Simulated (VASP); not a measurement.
NbN (rock salt) is relaxed at rising pressure, each step from the one before. Symmetry mostly holds the structure type, and other phases were not tried. The mesh follows the cell, and a change of mesh leaves a small step in the series.

Given:

Space group Fm-3m (No. 225); a = b = c = 4.3553 Å, α = β = γ = 90.00°

```json
[
 {"atom": "Nb", "site": "4a", "symmetry": "m-3m", "x": "0.0000", "y": "0.0000", "z": "0.0000"},
 {"atom": "N", "site": "4b", "symmetry": "m-3m", "x": "0.5000", "y": "0.5000", "z": "0.5000"}
]
```
(The calculation used a cell of 2 atoms; values per cell refer to that cell.)

Level of theory: LDA (Ceperley-Alder, Perdew-Zunger), VASP's LDA PAW potentials (set 64) (plane waves; VASP). Numerical set-up: 620 eV cut-off, 14×14×14 Γ-centred mesh, first-order Methfessel-Paxton smearing of 0.10 eV, potentials Nb_sv N.

```
P (GPa)  V (Å³/atom)  H − H(0) (eV/atom)  space group  gap on the mesh (eV)    k-mesh
-------  -----------  ------------------  -----------  --------------------  --------
0              10.33               0.000        Fm-3m                  0.00  14×14×14
5              10.19               0.320        Fm-3m                  0.00  14×14×14
10             10.06               0.633        Fm-3m                  0.00  15×15×15
20              9.81               1.253        Fm-3m                  0.00  15×15×15
30              9.60               1.859        Fm-3m                  0.00  15×15×15
45              9.32               2.744        Fm-3m                  0.00  15×15×15
```

Pressures at which the relaxation failed are left out.

The compound is NbN in the rock salt structure, the cubic δ form, which competes with hexagonal ones. VASP warned that the highest band is occupied, so more bands are needed.
